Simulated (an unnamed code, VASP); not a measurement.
# Cross-check of AlN between VASP and the unnamed code, part 2 of 2

One calculation is typed for both programs; each brings its own data sets. How far apart do they land? The cell is taken from a series of runs on this material, whose earlier steps may have relaxed, scaled, displaced or heated it; both programs get it as it stands.

VASP 6.6.1 and the unnamed code.

So far: Starting point; VASP: G0W0 gap, HSE06.

**3. The unnamed code: G0W0 gap, HSE06**

Level of this step: the unnamed code beside VASP: G0W0 on Kohn-Sham DFT, plane waves, HSE06 (unnamed code).

The unnamed code runs on its PAW soft_1 files.

The same cell, functional and mesh now go to the unnamed code, which takes its cutoff from its data sets.

The input, input.yaml:

```yaml
crystal:
  lattice:
    - [3.1202290047, 0.0, 0.0]
    - [-1.5601145023, 2.7021975837, 0.0]
    - [0.0, 0.0, 10.1102215084]
  atoms:
    - { symbol: Al, position: [0.0, 0.0, -0.0012500118] }
    - { symbol: Al, position: [0.3333333333, 0.6666666667, 0.2498254965] }
    - { symbol: Al, position: [0.0, 0.0, 0.4987499882] }
    - { symbol: Al, position: [0.6666666667, 0.3333333333, 0.7498254965] }
    - { symbol: "N", position: [0.0, 0.0, 0.1882176634] }
    - { symbol: "N", position: [0.3333333333, 0.6666666667, 0.4382068519] }
    - { symbol: "N", position: [0.0, 0.0, 0.6882176634] }
    - { symbol: "N", position: [0.6666666667, 0.3333333333, 0.9382068519] }
kpoints:
  mp_grid: { grid: [6, 6, 2] }
hamiltonian:
  xc: hse06
  pseudopotentials: { kind: paw, paw: { folder: soft_1 } }
scf:
  occupations: { method: fixed }
gw:
  n_empty_bands: 254
  ecut_chi: 120.0
  qp_bands: [v2, c2]
  qp_kpoints: band_edges
  screening: { model: contour_deformation }
```

Command:

```bash
$ dft run input.yaml --threads 4 --pin off --max-ram 17510MiB --backend cpu --events-out ev --progress --plain --runs-dir out
```

Numbers of over 12 decimals in the logs are rounded to 6 here.

The log of the run:

```text
Engine: dft, aarch64-unknown-linux-gnu
Pseudopotentials: kind: paw
Pseudopotential: Al, paw, valence charge 3, recommended cutoff 420 eV (normal), soft_1/Al.paw
Pseudopotential: N, paw, valence charge 5, recommended cutoff 420 eV (normal), soft_1/N.paw
Functional definition: HSE06
  parameter a = 0.25
  parameter omega = 0.11/bohr
  exchange = pbe_x - a*pbe_x_sr(omega) + a*exact_x_sr(omega)
  correlation = pbe_c
davidson cushion auto → on  (no smearing: the cushion is to keep the highest requested band from converging to the state above it; pin scf.eigensolver.cushion to override)
Crystal: 8 atoms, lattice volume = 85.244 Å³
Basis set: ecut = 420 eV, 1653 PW (Γ)
Bands: 24, of which v1, the nominal top of the filled ones, is band 16 counted from 1 (15 counted from 0)
Symmetry: 12 space group operations
Space group: P63mc (ITA 186), of the structure as read, at distance tolerance 4.4e-5 Å
k-points: 14 of 72
Non-local potential: Al, projectors of the file, l = 0: 2, l = 1: 2, l = 2: 1
Non-local potential: N, projectors of the file, l = 0: 2, l = 1: 2, l = 2: 1
PAW form: soft (Blöchl's): semilocal exchange-correlation on the pseudo side does not see the compensation charge
PAW frozen core: Al, regenerated for the run's functional, and the local potential with it (the file was generated under x = pbe(κ = 0.804, μ = 0.219515), c = pbe(β = 0.066725))
PAW frozen core: N, regenerated for the run's functional, and the local potential with it (the file was generated under x = pbe(κ = 0.804, μ = 0.219515), c = pbe(β = 0.066725))
PAW one-centre angular grid: Al, 110 points (default); XC on 64 Gauss nodes
PAW one-centre angular grid: N, 110 points (default); XC on 64 Gauss nodes
Initial density: superposition of atomic densities (chi_scale 0.1, normalization cell, long waves kept (reshape's long-wave potential 0.00 eV rms))
Initial wavefunctions: pseudopotential atomic-orbital guess
Functional: x = pbe(κ = 0.804, μ = 0.219515), c = pbe(β = 0.066725), warm-up for x = pbe(κ = 0.804, μ = 0.219515) + 0.25 (exact − pbe) at short range (hse, ω = 0.207870 Å⁻¹), c = pbe(β = 0.066725); HSE06 as pw.x's `hse` composes it (authors' and Libxc's form: `xc: wpbeh`)
SCF iter   1: F=—  HF=-3702.552861 eV  |F-HF|=—  |Δ(HF+E_count)|=         —  Δρ=1.36e-1  dr2=1.94e1  ethr=1.00e-1  ⟨swp⟩=4.9  Hψ=1293  notcnv=0
preconditioner: auto → none  [insulator: Δε(μ)=5.257 eV  Ē_g=14.148 eV  n_scr=6 (ndim 8)  ℏωp=22.8 eV  f_vac=0.000]
SCF iter   2: F=—  HF=-3697.800024 eV  |F-HF|=—  |Δ(HF+E_count)|=    4.75e0  Δρ=7.69e-2  dr2=3.07e0  ethr=6.07e-2  ⟨swp⟩=3.1  Hψ=966  notcnv=0
iter 3 solved again at ethr=7.61e-4 eV; its pass at ethr=9.60e-3 eV (dr2=2.44e-1 eV) is discarded
SCF iter   3: F=—  HF=-3696.953403 eV  |F-HF|=—  |Δ(HF+E_count)|=   8.47e-1  Δρ=2.41e-2  dr2=2.42e-1  ethr=7.61e-4  ⟨swp⟩=2.8  Hψ=1620  notcnv=0  defer=5
SCF iter   4: F=—  HF=-3696.928776 eV  |F-HF|=—  |Δ(HF+E_count)|=   2.46e-2  Δρ=3.68e-3  dr2=5.65e-3  ethr=7.55e-4  ⟨swp⟩=2.2  Hψ=746  notcnv=0  defer=2
SCF iter   5: F=-3696.926669 eV  HF=-3696.927599 eV  |F-HF|=9.31e-4  |Δ(HF+E_count)|=   1.18e-3  Δρ=1.81e-3  dr2=1.28e-3  ethr=1.77e-5  ⟨swp⟩=4.9  Hψ=1016  notcnv=0  defer=3
SCF 1 stopped early in 5 iterations: F = -3696.926669 eV  dr2 = 1.28e-3
  greatest PAW one-centre occupation: 0.789 electrons in one spin orbital (limit 2), on the N atom at site 6 (counted from 0), in its partial waves of l = 0
Initial density: handed on by an earlier stage of this run
Initial wavefunctions: those handed on with the density
Functional: x = pbe(κ = 0.804, μ = 0.219515) + 0.25 (exact − pbe) at short range (hse, ω = 0.207870 Å⁻¹), c = pbe(β = 0.066725); HSE06 as pw.x's `hse` composes it (authors' and Libxc's form: `xc: wpbeh`)
Exchange kernel: α = 0.2500, screened, ω = 0.2079 Å⁻¹, Wigner–Seitz truncation, v(0) = 1043.5021 eV·Å³, q-mesh 6×6×2, nearest image of the exchange supercell L = 18.72 Å, pair-density grid 15×15×48, without the augmentation charges, whose exchange is taken in its separable form by FFT convolution over the k-point mesh (sized by the pseudopotential files, 20×20×72 at the most), smooth part of the exact exchange by density-matrix convolution
Frozen-core exchange: fock
SCF iter   1: F=—  HF=-3698.728992 eV  |F-HF|=—  |Δ(HF+E_count)|=         —  Δρ=4.90e-3  dr2=1.47e-2  ethr=3.99e-5  ⟨swp⟩=7.3  Hψ=1575  notcnv=0
preconditioner: auto → none  [insulator: Δε(μ)=5.246 eV  Ē_g=14.999 eV  n_scr=6 (ndim 8)  ℏωp=22.8 eV  f_vac=0.000]
SCF iter   2: F=—  HF=-3698.723979 eV  |F-HF|=—  |Δ(HF+E_count)|=   5.01e-3  Δρ=2.20e-3  dr2=2.72e-3  ethr=3.99e-5  ⟨swp⟩=2.1  Hψ=745  notcnv=0
SCF iter   3: F=—  HF=-3698.733778 eV  |F-HF|=—  |Δ(HF+E_count)|=   9.80e-3  Δρ=1.15e-3  dr2=5.27e-4  ethr=5.64e-6  ⟨swp⟩=4.0  Hψ=1084  notcnv=0
[...]
SCF iter   6: F=-3698.733722 eV  HF=-3698.733722 eV  |F-HF|=2.70e-7  |Δ(HF+E_count)|=   4.36e-6  Δρ=2.97e-5  dr2=2.78e-6  ethr=4.24e-8  ⟨swp⟩=2.3  Hψ=748  notcnv=0
SCF 2 stopped early in 6 iterations: F = -3698.733722 eV  dr2 = 2.78e-6
  greatest PAW one-centre occupation: 0.789 electrons in one spin orbital (limit 2), on the N atom at site 7 (counted from 0), in its partial waves of l = 0
hybrid outer 1: dexx = +1.180e-2 eV, tail = 1.56e-5 eV
[...]
Exchange-term sweep: 9 of 14 (spin, k) points
Exchange-term sweep: 10 of 14 (spin, k) points
Exchange-term sweep: 11 of 14 (spin, k) points
Exchange-term sweep: 12 of 14 (spin, k) points
Exchange-term sweep: 13 of 14 (spin, k) points
Exchange-term sweep: 14 of 14 (spin, k) points
G₀W₀ screening: q 1/14
[... further progress lines ...]
hybrid SCF converged: 2 outer / 9 inner (+5 warm-up), last move |dexx| = 1.24e-7 eV, tail = 7.32e-8 eV
Stability not checked: this state was not tested for a lower state beside it, because the functional holds exact exchange (a hybrid, or Hartree-Fock), whose exchange loop this test does not read (fock_operator; see scf.lower_state_search)
Free energy (F): -3698.733624 eV
Frozen-core exchange: fock
Harris-Foulkes:  -3698.733624 eV  (|F-HF|=1.40e-8)
Internal energy: -3698.733624 eV  (E = F + TS)
E sigma→0 (E₀):  -3698.733624 eV
Fermi energy:    5.901933 eV
--- Per-component energies (eV) ---
  E_band       = 10.388645
  E_kinetic    = 625.078186
  E_local      = -845.859406  (includes V_loc(G=0)·N_el)
  E_nonlocal   = 173.571385
  E_hartree    = 313.080373
  E_xc         = -320.857744
  E_vxc        = -343.636502  (∫ρ·V_xc dr)
  E_exx        = -71.360662  (= α·E_x^exact, valence–valence)
  E_paw        = -2395.457962  (= ΣΔE_a)
  E_vpaw       = -82.211495  (= ΣTr[D̂ρ^β])
  E_aug_tail   = 0.003462  (compensation charges beyond the density's cutoff)
  E_ewald      = -1176.663278
  E_core_change = -0.267979  (= ΣΔE_core)
  E_smearing   = -0.000000  (= −TS)
  E_closure    = -0.000000  (closes the sum)
  Σ components = -3698.733624   (vs F -3698.733624, Δ=0.00e0)
--- Band table (eV; the first three rows and the last of 14) ---
  k-point 0: bands = [... 12 lower, 5.5238, 5.8035, 5.8035, 5.9019, 11.2581, 13.5266, 13.8197, 14.2453, ... 1 higher]
  k-point 1: bands = [... 12 lower, 5.7096, 5.7096, 5.7096, 5.7096, 12.2475, 12.2475, 14.2361, 14.2361, ... 1 higher]
  k-point 2: bands = [... 12 lower, 5.1902, 5.2317, 5.7199, 5.7484, 12.6251, 13.8683, 14.2379, 15.4136, ... 1 higher]
  k-point 13: bands = [... 12 lower, 4.3925, 4.3925, 4.5289, 4.5289, 12.8339, 12.8339, 14.9619, 14.9619, ... 1 higher]
  guard bands above this table: 3 of the run's 24 bands. The solve was not asked for them (output.publish_guard_bands: true or output.eigenvalues: true publishes all)
--- G₀W₀: contour deformation, 5 samples at zero and on the imaginary axis and 1 off it, 72 q-points, 254 empty bands' worth ---
  eigenvalues of the whole cell's RPA ε∞ on this k-mesh (on a slab, of 1 + 4πα/V) = 3.6469, 3.6469, 3.7012; static W/v taken at q = 0 is 0.273061
  gw.qp_kpoints: band_edges: 10 of 14 stored k-points solved, in 1 pass; an edge of the gap read off the rows below is read off those points alone
    valence top: of the k-points left out ik 9 came nearest to being solved in a further pass, in band 15 (counted from 1, as in the quasiparticle table): it holds the edge there only if its correction is more favourable than any solved in that band by at least 0.533 eV; those differ by 0.110 eV
    conduction bottom: of the k-points left out ik 10 came nearest to being solved in a further pass, in band 17 (counted from 1, as in the quasiparticle table): it holds the edge there only if its correction is more favourable than any solved in that band by at least 1.096 eV; those differ by 0.246 eV
    ik  band        ε_KS         Σx   Σc(E_QP)       V_xc       Z   E_QP_lin       E_QP  E_QP is
     0    15      5.8035   -21.6422     2.9120   -18.4801  0.8068     5.5529     5.5533  root
     0    16      5.9019   -21.6317     2.8784   -18.5136  0.8070     5.6618     5.6622  root
     0    17     11.2581    -9.3988    -3.6967   -13.6997  0.8381    11.8643    11.8624  root
     0    18     13.5266    -9.0457    -4.0645   -13.7630  0.8296    14.1823    14.1795  root
     1    15      5.7096   -21.6407     2.9330   -18.4504  0.8064     5.4519     5.4524  root
     1    16      5.7096   -21.6407     2.9330   -18.4504  0.8064     5.4519     5.4524  root
     1    17     12.2475    -9.7089    -3.7641   -14.1167  0.8326    12.8935    12.8911  root
     1    18     12.2475    -9.7089    -3.7641   -14.1167  0.8326    12.8935    12.8911  root
     2    15      5.7199   -21.7116     2.9370   -18.5202  0.8064     5.4651     5.4656  root
     2    16      5.7484   -21.6159     2.9102   -18.4540  0.8064     5.4962     5.4966  root
     2    17     12.6251    -9.6892    -3.8206   -14.1633  0.8308    13.2811    13.2786  root
     2    18     13.8683    -8.0296    -4.1348   -12.7597  0.8284    14.4661    14.4636  root
     3    15      5.5640   -21.6436     2.9600   -18.4165  0.8059     5.2964     5.2969  root
     3    16      5.5640   -21.6436     2.9600   -18.4165  0.8059     5.2964     5.2969  root
     3    17     13.1101    -9.3066    -3.9231   -13.8765  0.8292    13.7595    13.7568  root
     3    18     13.1101    -9.3066    -3.9231   -13.8765  0.8292    13.7595    13.7568  root
     4    15      5.2662   -21.4140     2.9750   -18.1513  0.8050     4.9778     4.9784  root
     4    16      5.4336   -21.6785     2.9894   -18.4144  0.8053     5.1584     5.1590  root
     4    17     12.2297    -6.0973    -3.9105   -10.4558  0.8445    12.6789    12.6777  root
     4    18     12.5905    -6.3440    -3.9471   -10.7624  0.8435    13.0631    13.0618  root
     5    15      5.2074   -21.5557     3.0175   -18.2454  0.8046     4.9140     4.9146  root
     5    16      5.2074   -21.5557     3.0175   -18.2454  0.8046     4.9140     4.9146  root
     5    17     12.5383    -6.3345    -3.9396   -10.7419  0.8423    13.0075    13.0062  root
     5    18     12.5383    -6.3345    -3.9396   -10.7419  0.8423    13.0075    13.0062  root
[...]
8    15      4.9763   -21.2951     3.0230   -17.9618  0.8041     4.6653     4.6660  root
     8    16      5.4684   -21.5424     2.9547   -18.3156  0.8055     5.1958     5.1964  root
     8    17     13.4879    -6.9330    -4.0720   -11.5287  0.8337    14.0135    14.0116  root
     8    18     14.0195    -7.9524    -4.1740   -12.7238  0.8255    14.6195    14.6169  root
    12    15      4.3180   -20.8816     3.0818   -17.4399  0.8022     3.9569     3.9580  root
    12    16      5.0919   -21.5946     3.0194   -18.2845  0.8039     4.8006     4.8013  root
    12    17     13.0892    -5.9176    -4.0058   -10.3768  0.8398    13.5439    13.5425  root
    12    18     13.0892    -5.9176    -4.0058   -10.3768  0.8398    13.5439    13.5425  root
```

Wall time 3.9 min (4 threads of Arm Neoverse V1, shared host); peak memory 1.6 GiB.

In the SCF lines HF is the Harris–Foulkes energy and dr2 the Hartree energy of the density residual, in eV; the loop may stop once dr2 is under the threshold and the program's other checks hold. Hψ counts applications of the Hamiltonian.

**4. Differences**

Known differences besides the potentials themselves: exact exchange at q = 0 is treated differently, which shows on coarse meshes; VASP keeps PBE cores, the unnamed code makes them for the functional; fixed occupations in the unnamed code, narrow Gaussian smearing in VASP; the cutoff is 420 eV in the unnamed code and 450 eV in VASP; the unnamed code integrates over frequency by contour deformation, VASP on a grid of NOMEGA points; the unnamed code's G0W0 levels solve the quasiparticle equation, VASP's are linearised. Total energies have different zeros and are not compared.

Both answers:

| quantity | unnamed code | VASP | difference |
| --- | --- | --- | --- |
| G0W0 gap on the mesh (eV) | 5.91 | 5.86 | +0.05 |
| Kohn-Sham gap under it (eV) | 5.27 | 5.28 | -0.02 |

**5. Summary of results**

| Property | Result |
| --- | --- |
| difference in G0W0 gap on the mesh (G0W0 gap, HSE06) | 0.051 eV |

What this shows: The difference in G0W0 gap on the mesh is 0.051 eV (G0W0 gap, HSE06). Such differences can come from data sets, numerical settings and the points named under the comparisons, not from the functional's error against experiment.

[Lines on the potential files, build, host, timing and source positions are cut from VASP's logs without a mark.]

[Logs are printed without paths, hosts, clocks, repeated set-up lines and the standing remarks that a program may print on its own settings, such as how far it seeks lower states.]

[Hosts, paths, dates, database ids (printed as entryN), source tags and the programs' standing remarks are cut or masked in the printed files.]

[VASP runs that did not converge can be left out without a line of their own.]
